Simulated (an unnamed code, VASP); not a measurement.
# Rh (Rh wire along [110], 17 atoms a period): VASP beside the unnamed code, part 2 of 2

Aim: how closely do two programs agree when they are given the same cell, functional and k mesh? Of the first pair: The structure shown is the start of the unnamed-code relaxation below; VASP solves that cell, so the two are compared at the walk's first step.

VASP 6.6.1 and the unnamed code.

So far: The structure; the unnamed code: relaxation, PBE.

## Step 3: VASP: single point, PBE, start cell, pair 1

Level of this step: PBE; plane waves and PAW (Rh_pv) (VASP).

The same cell, functional, mesh and smearing now go to VASP, with its own data sets.

Lines of VASP's logs that name or quote its potential files are left out.

Contents of INCAR:

```
SYSTEM = Rh
PREC = Accurate
ENCUT = 400
EDIFF = 1E-06
NELM = 120
ISMEAR = -1
SIGMA = 0.05
LREAL = .FALSE.
ALGO = Normal
GGA = PE
NBANDS = 158
LASPH = .TRUE.
LORBIT = 11
LWAVE = .FALSE.
LCHARG = .FALSE.
ISIF = 2
GGA_COMPAT = .FALSE.
KPAR = 4
```

Contents of POSCAR:

```
Rh
1.0
   14.4600000000      0.0000000000      0.0000000000
    0.0000000000     14.9250000000      0.0000000000
    0.0000000000      0.0000000000      2.7082190000
Rh
17
Direct
    0.2351313970      0.3185332663      0.0000000000
    0.2351313970      0.4999884757      0.0000000000
    0.5000000000      0.3185332663      0.0000000000
    0.5000000000      0.4999884757      0.0000000000
    0.7648686030      0.3185332663      0.0000000000
    0.7648686030      0.4999884757      0.0000000000
    0.3675656985      0.2278056616      0.5000000000
    0.3675656985      0.4092608710      0.5000000000
    0.3675656985      0.5907160804      0.5000000000
    0.3675656985      0.7721712898      0.5000000000
    0.6324343015      0.2278056616      0.5000000000
    0.6324343015      0.4092608710      0.5000000000
    0.6324343015      0.5907160804      0.5000000000
    0.6324343015      0.7721712898      0.5000000000
    0.2351313970      0.6814436851      0.0000000000
    0.5000000000      0.6814436851      0.0000000000
    0.7648686030      0.6814436851      0.0000000000
```

Contents of KPOINTS:

```
Automatic mesh
0
Gamma
1 1 30
0 0 0
```

The projector-augmented-wave data sets are Rh_pv (PBE family, release 64).

On the command line:

```
mpirun -np 4 vasp_std
```

Numbers of over 12 decimals in the logs are rounded to 6 here.

The log of the run:

```text
[banner, memory and clock lines left out]
running    4 mpi-ranks, on    1 nodes
 distrk:  each k-point on    1 cores,    4 groups
 distr:  one band on    1 cores,    1 groups

 POSCAR found type information on POSCAR Rh
 POSCAR found :  1 types and      17 ions
|                                                                             |
|               ----> ADVICE to this user running VASP <----                  |
|                                                                             |
|     You have a (more or less) 'large supercell' and for larger cells it     |
|     might be more efficient to use real-space projection operators.         |
|     Therefore, try LREAL= Auto in the INCAR file.                           |
|     Mind: For very accurate calculation, you might also keep the            |
|     reciprocal projection scheme (i.e. LREAL=.FALSE.).                      |
|                                                                             |

 LDA part: xc-table for (Slater+PW92), standard interpolation
 POSCAR, INCAR and KPOINTS ok, starting setup
 FFT: planning ... GRIDC
 FFT: planning ... GRID_SOFT
 FFT: planning ... GRID
 WAVECAR not read
 entering main loop
       N       E                     dE             d eps       ncg     rms          rms(c)
DAV:   1     0.242939239474E+04    0.24294E+04   -0.14489E+05  6408   0.131E+03
DAV:   2    -0.349292453490E+02   -0.24643E+04   -0.23864E+04  5474   0.435E+02
DAV:   3    -0.114361104578E+03   -0.79432E+02   -0.73722E+02  5528   0.794E+01
DAV:   4    -0.116215958161E+03   -0.18549E+01   -0.18305E+01  5570   0.110E+01
DAV:   5    -0.116281675772E+03   -0.65718E-01   -0.65685E-01  6052   0.185E+00    0.314E+01
DAV:   6    -0.110994781922E+03    0.52869E+01   -0.24570E+01  5294   0.183E+01    0.190E+01
DAV:   7    -0.136196664185E+03   -0.25202E+02   -0.48832E+01  5558   0.489E+01    0.500E+01
DAV:   8    -0.121430325318E+03    0.14766E+02   -0.31324E+01  5562   0.193E+01    0.321E+01
DAV:   9    -0.112456240692E+03    0.89741E+01   -0.10640E+01  5418   0.153E+01    0.177E+01
DAV:  10    -0.110585408294E+03    0.18708E+01   -0.51839E+00  5564   0.139E+01    0.162E+01
DAV:  11    -0.109001594791E+03    0.15838E+01   -0.34389E+00  5520   0.903E+00    0.590E+00
DAV:  12    -0.108813386273E+03    0.18821E+00   -0.89446E-01  5346   0.513E+00    0.294E+00
DAV:  13    -0.108774924409E+03    0.38462E-01   -0.22712E-01  5366   0.303E+00    0.229E+00
DAV:  14    -0.108758484139E+03    0.16440E-01   -0.72087E-02  5388   0.168E+00    0.201E+00
[...]
DAV:  18    -0.108727229638E+03   -0.49031E-03   -0.13590E-03  5340   0.129E-01    0.762E-02
DAV:  19    -0.108727370355E+03   -0.14072E-03   -0.26727E-04  5470   0.517E-02    0.896E-02
DAV:  20    -0.108727313699E+03    0.56656E-04   -0.83117E-05  5468   0.514E-02    0.244E-02
DAV:  21    -0.108727391711E+03   -0.78012E-04   -0.20956E-05  5066   0.179E-02    0.899E-03
DAV:  22    -0.108727530873E+03   -0.13916E-03   -0.10320E-05  4412   0.957E-03    0.126E-02
DAV:  23    -0.108727605192E+03   -0.74319E-04   -0.87380E-06  3912   0.672E-03    0.784E-03
DAV:  24    -0.108727619633E+03   -0.14441E-04   -0.50751E-06  3658   0.468E-03    0.198E-03
DAV:  25    -0.108727618827E+03    0.80514E-06   -0.52110E-07  3420   0.178E-03
   1 F= -.10872762E+03 E0= -.10858173E+03  d E =-.291772E+00
```

From OUTCAR (step 3):

```text
ion  position               nearest neighbor table
   1  0.235  0.319  0.000-   7 2.71   8 2.71   7 2.71   8 2.71   2 2.71
   2  0.235  0.500  0.000-   8 2.71   9 2.71   8 2.71   9 2.71   1 2.71  15 2.71
   3  0.500  0.319  0.000-   7 2.71   8 2.71  11 2.71  12 2.71   7 2.71   8 2.71  11 2.71  12 2.71
                             4 2.71
   4  0.500  0.500  0.000-   8 2.71   9 2.71  12 2.71  13 2.71   8 2.71   9 2.71  12 2.71  13 2.71
                             3 2.71  16 2.71
   5  0.765  0.319  0.000-  11 2.71  12 2.71  11 2.71  12 2.71   6 2.71
   6  0.765  0.500  0.000-  12 2.71  13 2.71  12 2.71  13 2.71   5 2.71  17 2.71
   7  0.368  0.228  0.500-   1 2.71   3 2.71   1 2.71   3 2.71   8 2.71
   8  0.368  0.409  0.500-   1 2.71   2 2.71   3 2.71   4 2.71   1 2.71   2 2.71   3 2.71   4 2.71
                             7 2.71   9 2.71
   9  0.368  0.591  0.500-   2 2.71   4 2.71  15 2.71  16 2.71   2 2.71   4 2.71  15 2.71  16 2.71
                             8 2.71  10 2.71
  10  0.368  0.772  0.500-  15 2.71  16 2.71  15 2.71  16 2.71   9 2.71
  11  0.632  0.228  0.500-   3 2.71   5 2.71   3 2.71   5 2.71  12 2.71
  12  0.632  0.409  0.500-   3 2.71   4 2.71   5 2.71   6 2.71   3 2.71   4 2.71   5 2.71   6 2.71
                            11 2.71  13 2.71
  13  0.632  0.591  0.500-   4 2.71   6 2.71  16 2.71  17 2.71   4 2.71   6 2.71  16 2.71  17 2.71
                            12 2.71  14 2.71
  14  0.632  0.772  0.500-  16 2.71  17 2.71  16 2.71  17 2.71  13 2.71
  15  0.235  0.681  0.000-   9 2.71  10 2.71   9 2.71  10 2.71   2 2.71
  16  0.500  0.681  0.000-   9 2.71  10 2.71  13 2.71  14 2.71   9 2.71  10 2.71  13 2.71  14 2.71
                             4 2.71
  17  0.765  0.681  0.000-  13 2.71  14 2.71  13 2.71  14 2.71   6 2.71

  LATTYP: Found a simple orthorhombic cell.
 ALAT       =     2.7082190000
 B/A-ratio  =     5.3393023238
 C/A-ratio  =     5.5110018798

 Subroutine GETGRP returns: Found  8 space group operations
 (whereof  4 operations were pure point group operations)

The static configuration has the point symmetry C_2v.
 The point group associated with its full space group is D_2h.

 Found     16 irreducible k-points:

   k-points           NKPTS =     16   k-points in BZ     NKDIM =     16   number of bands    NBANDS=    158

   dimension x,y,z NGX =    96 NGY =   98 NGZ =   18
   dimension x,y,z NGXF=   192 NGYF=  196 NGZF=   36

   ENCUT  =  400.0 eV  29.40 Ry    5.42 a.u.  23.58 24.34  4.42*2*pi/ulx,y,z

   NELECT =     255.0000    total number of electrons

 k-points in reciprocal lattice and weights: Automatic mesh
   0.00000000  0.00000000  0.00000000       0.033
   0.00000000  0.00000000  0.03333333       0.067
   0.00000000  0.00000000  0.06666667       0.067
   0.00000000  0.00000000  0.10000000       0.067
   0.00000000  0.00000000  0.13333333       0.067
   0.00000000  0.00000000  0.16666667       0.067
   0.00000000  0.00000000  0.20000000       0.067
   0.00000000  0.00000000  0.23333333       0.067
   0.00000000  0.00000000  0.26666667       0.067
[...]
0.00000000  0.00000000  0.46666667       0.067
   0.00000000  0.00000000  0.50000000       0.033

 average (electrostatic) potential at core
       1 -80.0445       2 -80.1453       3 -80.7593       4 -80.8205       5 -80.0445
       6 -80.1453       7 -80.0434       8 -80.8211       9 -80.8211      10 -80.0434
      11 -80.0434      12 -80.8211      13 -80.8211      14 -80.0434      15 -80.0445
      16 -80.7593      17 -80.0445

 E-fermi :   1.8655

 k-point     1 :       0.0000    0.0000    0.0000
  band No.  band energies     occupation
    ...
    126       1.6719      1.95925
    127       1.7322      1.86993
    128       1.8011      1.56750
    129       1.8372      1.27624
    130       1.8732      0.92305
    131       1.9291      0.43800
    132       2.0298      0.07214
    133       2.0551      0.04413
    134       2.1590      0.00563
    135       2.2443      0.00103
    ...

 k-point     2 :       0.0000    0.0000    0.0333
  band No.  band energies     occupation
    ...
    126       1.6846      1.94777
    127       1.7196      1.89748
    128       1.7199      1.89687
    129       1.8467      1.18609
    130       1.8718      0.93741
    131       1.9350      0.39925
    132       2.0226      0.08289
    133       2.0300      0.07192
    134       2.1695      0.00456
    135       2.2240      0.00154
    ...

 k-point     3 :       0.0000    0.0000    0.0667
  band No.  band energies     occupation
    ...
    127       1.6765      1.95538
    128       1.7226      1.89160
    129       1.7919      1.62684
    130       1.8465      1.18800
    131       1.8615      1.04068
    132       1.9799      0.18439
    133       2.0132      0.09906
    134       2.0920      0.02134
    135       2.1199      0.01227
    136       2.1696      0.00456
    ...

  Total      -16.0175185    -19.5840552    -23.7038209      0.0000000      0.0000000      0.0000000
  in kB      -43.9075700    -53.6842380    -64.9774293      0.0000000      0.0000000      0.0000000
  external PRESSURE =     -54.1897458 kB  Pullay stress =       0.0000000 kB

  energy-cutoff  :      400.00
  volume of cell :      584.48
      direct lattice vectors                 reciprocal lattice vectors
    14.460000000  0.000000000  0.000000000     0.069156293  0.000000000  0.000000000
     0.000000000 14.925000000  0.000000000     0.000000000  0.067001675  0.000000000
     0.000000000  0.000000000  2.708219000     0.000000000  0.000000000  0.369246357

 POSITION                                       TOTAL-FORCE (eV/Angst)
 -----------------------------------------------------------------------------------
      3.40000      4.75411      0.00000         0.820010      0.240943     -0.000000
      3.40000      7.46233      0.00000         0.496980     -0.000000     -0.000000
      7.23000      4.75411      0.00000         0.000000     -0.351149     -0.000000
      7.23000      7.46233      0.00000         0.000000     -0.000000     -0.000000
     11.06000      4.75411      0.00000        -0.820010      0.240943     -0.000000
     11.06000      7.46233      0.00000        -0.496980     -0.000000     -0.000000
      5.31500      3.40000      1.35411        -0.079097      1.080163      0.000000
      5.31500      6.10822      1.35411        -0.265665     -0.226633      0.000000
      5.31500      8.81644      1.35411        -0.265665      0.226633     -0.000000
      5.31500     11.52466      1.35411        -0.079097     -1.080163     -0.000000
      9.14500      3.40000      1.35411         0.079097      1.080163     -0.000000
      9.14500      6.10822      1.35411         0.265665     -0.226633     -0.000000
      9.14500      8.81644      1.35411         0.265665      0.226633     -0.000000
      9.14500     11.52466      1.35411         0.079097     -1.080163     -0.000000
      3.40000     10.17055      0.00000         0.820010     -0.240943     -0.000000
      7.23000     10.17055      0.00000         0.000000      0.351149     -0.000000
     11.06000     10.17055      0.00000        -0.820010     -0.240943     -0.000000
 -----------------------------------------------------------------------------------
    total drift:                                0.000000     -0.000012     -0.000000

  FREE ENERGIE OF THE ION-ELECTRON SYSTEM (eV)
  ---------------------------------------------------
  free  energy   TOTEN  =      -108.7276188274 eV

  energy  without entropy=     -108.4358463345  energy(sigma->0) =     -108.58173258

 total charge
# of ion       s       p       d       tot
------------------------------------------
    1        0.354   6.146   7.116  13.616
    2        0.362   6.174   7.101  13.637
    3        0.400   6.265   7.026  13.690
    4        0.401   6.286   7.054  13.742
    5        0.354   6.146   7.116  13.616
    6        0.362   6.174   7.101  13.637
    7        0.354   6.147   7.115  13.616
    8        0.396   6.283   7.034  13.713
    9        0.396   6.283   7.034  13.713
   10        0.354   6.147   7.115  13.616
   11        0.354   6.147   7.115  13.616
   12        0.396   6.283   7.034  13.713
   13        0.396   6.283   7.034  13.713
   14        0.354   6.147   7.115  13.616
   15        0.354   6.146   7.116  13.616
   16        0.400   6.265   7.026  13.690
   17        0.354   6.146   7.116  13.616
--------------------------------------------------
tot          6.342 105.471 120.365 232.178

[... 3 further parts left out ...]
```

This run has no spin polarisation. Its electron count is odd, so without a moment it is a metal by construction.

## Step 4: Comparison

Known differences besides the potentials themselves: the data sets hold 289 valence electrons in the unnamed code (on its PAW soft_1 files) and 255 in VASP; the cutoff is 420 eV in the unnamed code and 400 eV in VASP. Total energies have different zeros and are not compared.

Forces on 10 of the 17 atoms, those with the largest forces and the largest differences (eV/Å; atoms numbered as in POSCAR):

```
atom        unnamed x, y, z           VASP x, y, z
 Rh1    0.820, 0.241, 0.000    0.820, 0.241, 0.000
 Rh5   -0.820, 0.241, 0.000   -0.820, 0.241, 0.000
 Rh7   -0.078, 1.082, 0.000   -0.079, 1.080, 0.000
 Rh8  -0.260, -0.221, 0.000  -0.266, -0.227, 0.000
Rh10  -0.078, -1.082, 0.000  -0.079, -1.080, 0.000
Rh11    0.078, 1.082, 0.000    0.079, 1.080, 0.000
Rh12   0.260, -0.221, 0.000   0.266, -0.227, 0.000
Rh13    0.260, 0.221, 0.000    0.266, 0.227, 0.000
Rh14   0.078, -1.082, 0.000   0.079, -1.080, 0.000
Rh15   0.820, -0.241, 0.000   0.820, -0.241, 0.000
```

The forces differ by 2.8 meV/Å r.m.s., which is 0.7 % of the r.m.s. force of 0.416 eV/Å (both taken over all components).

## Step 5: unnamed code: relaxation, PBE

This run makes the geometry at which the two programs are then compared. The cell compared in this pair holds 569.54 Å³, against 584.48 Å³ for the pair before.

The structure compared here is the end of the unnamed-code relaxation.

This is the run of step 2 again, met here at its other cell.

## Step 6: VASP: single point, PBE, cell relaxed in part, pair 2

The same cell, functional, mesh and smearing now go to VASP, with its own data sets.

INCAR: that of step 3 with these lines changed.

```diff
@@ -2,3 +2,3 @@
 PREC = Accurate
-ENCUT = 400
+ENCUT = 500
 EDIFF = 1E-06
```

Contents of POSCAR:

```
Rh
1.0
   14.4600000000      0.0000000000      0.0000000000
    0.0000000000     14.9250000000      0.0000000000
    0.0000000000      0.0000000000      2.6390011058
Rh
17
Direct
    0.2368171764      0.3232355827      0.0000000000
    0.2370310970      0.4999885064      0.0000000000
    0.5000000000      0.3176242297      0.0000000000
    0.5000000000      0.4999885064      0.0000000000
    0.7631828236      0.3232355827      0.0000000000
    0.7629689030      0.4999885064      0.0000000000
    0.3657567093      0.2362152647      0.5000000000
    0.3679065071      0.4105401789      0.5000000000
    0.3679065071      0.5894368339      0.5000000000
    0.3657567093      0.7637617481      0.5000000000
    0.6342432907      0.2362152647      0.5000000000
    0.6320934929      0.4105401789      0.5000000000
    0.6320934929      0.5894368339      0.5000000000
    0.6342432907      0.7637617481      0.5000000000
    0.2368171764      0.6767414301      0.0000000000
    0.5000000000      0.6823527831      0.0000000000
    0.7631828236      0.6767414301      0.0000000000
```

KPOINTS is that of step 3.

On the command line:

```
mpirun -np 4 vasp_std
```

The log of the run:

```text
[banner, memory and clock lines left out]
running    4 mpi-ranks, on    1 nodes
[...]
[... a notice as in an earlier step ...]

 LDA part: xc-table for (Slater+PW92), standard interpolation
 POSCAR, INCAR and KPOINTS ok, starting setup
[...]
entering main loop
       N       E                     dE             d eps       ncg     rms          rms(c)
DAV:   1     0.282225715271E+04    0.28223E+04   -0.15832E+05  6296   0.155E+03
DAV:   2    -0.240259768431E+02   -0.28463E+04   -0.27612E+04  5454   0.481E+02
DAV:   3    -0.114893083233E+03   -0.90867E+02   -0.84829E+02  5538   0.893E+01
DAV:   4    -0.116962132915E+03   -0.20690E+01   -0.20467E+01  5490   0.121E+01
[...]
DAV:  23    -0.109423106649E+03   -0.58801E-04   -0.66073E-06  3778   0.601E-03    0.489E-03
DAV:  24    -0.109423117709E+03   -0.11059E-04   -0.29472E-06  3494   0.341E-03    0.442E-03
DAV:  25    -0.109423116876E+03    0.83265E-06   -0.81411E-07  3300   0.373E-03
   1 F= -.10942312E+03 E0= -.10929518E+03  d E =-.255878E+00
```

From OUTCAR (step 6):

```text
  Total       -0.1713194     -0.2423205      0.0894747      0.0000000      0.0000000      0.0000000
  in kB       -0.4819421     -0.6816768      0.2517030      0.0000000      0.0000000      0.0000000
  external PRESSURE =      -0.3039720 kB  Pullay stress =       0.0000000 kB

 POSITION                                       TOTAL-FORCE (eV/Angst)
 -----------------------------------------------------------------------------------
      3.42438      4.82429      0.00000         0.007356      0.010518      0.000000
      3.42747      7.46233      0.00000        -0.015182      0.000000     -0.000000
      7.23000      4.74054      0.00000        -0.000000     -0.013554     -0.000000
      7.23000      7.46233      0.00000        -0.000000      0.000000     -0.000000
     11.03562      4.82429      0.00000        -0.007356      0.010518     -0.000000
     11.03253      7.46233      0.00000         0.015182      0.000000     -0.000000
      5.28884      3.52551      1.31950        -0.002354     -0.013068     -0.000000
      5.31993      6.12731      1.31950        -0.006455      0.003182     -0.000000
      5.31993      8.79734      1.31950        -0.006455     -0.003182     -0.000000
      5.28884     11.39914      1.31950        -0.002354      0.013068     -0.000000
      9.17116      3.52551      1.31950         0.002354     -0.013068     -0.000000
      9.14007      6.12731      1.31950         0.006455      0.003182     -0.000000
      9.14007      8.79734      1.31950         0.006455     -0.003182      0.000000
      9.17116     11.39914      1.31950         0.002354      0.013068     -0.000000
[...]
-----------------------------------------------------------------------------------
    total drift:                                0.000000      0.000012     -0.000000

  FREE ENERGIE OF THE ION-ELECTRON SYSTEM (eV)
  ---------------------------------------------------
  free  energy   TOTEN  =      -109.4231168761 eV

  energy  without entropy=     -109.1672385298  energy(sigma->0) =     -109.29517770

[... 1 part as in an earlier step ...]

[... 2 further parts left out ...]
[key lines of the parts left out:]
E-fermi :   2.0582
```

## Step 7: Side by side

What differs besides the data sets and the points named for the pairs above, as far as they apply: the data sets hold 289 valence electrons in the unnamed code (on its PAW soft_1 files) and 255 in VASP; the cutoff is 420 eV in the unnamed code and 500 eV in VASP; the unnamed code's pressure holds a Pulay correction, VASP's none. Total energies have different zeros and are not compared.

Compared:

```
      quantity  unnamed  VASP  difference
pressure (GPa)   -0.03  -0.03        0.00
```

The largest component of a force difference here is 4 meV/Å.

## Step 8: Outcome

| Property | Result |
| --- | --- |
| r.m.s. force difference (single point, PBE, start cell, pair 1) | 0.67 % of the r.m.s. force |
| difference in pressure (single point, PBE, cell relaxed in part, pair 2) | 0.0019 GPa |

**Reading.** The r.m.s. force difference is 0.67 % of the r.m.s. force (single point, PBE, start cell, pair 1), within the 3 % picked in this series as the mark of a large difference. The data sets hold unlike numbers of valence electrons (289 in the unnamed code and 255 in VASP), so part of the differences may come from the potentials. Such differences can come from data sets, numerical settings and the points named under the comparisons, not from the functional's error against experiment.

[Lines on the potential files, build, host, timing and source positions are cut from VASP's logs without a mark.]

[Logs are printed without paths, hosts, clocks, repeated set-up lines and the standing remarks that a program may print on its own settings, such as how far it seeks lower states.]

[Hosts, paths, dates, database ids (printed as entryN), source tags and the programs' standing remarks are cut or masked in the printed files.]

[VASP runs that did not converge can be left out without a line of their own.]
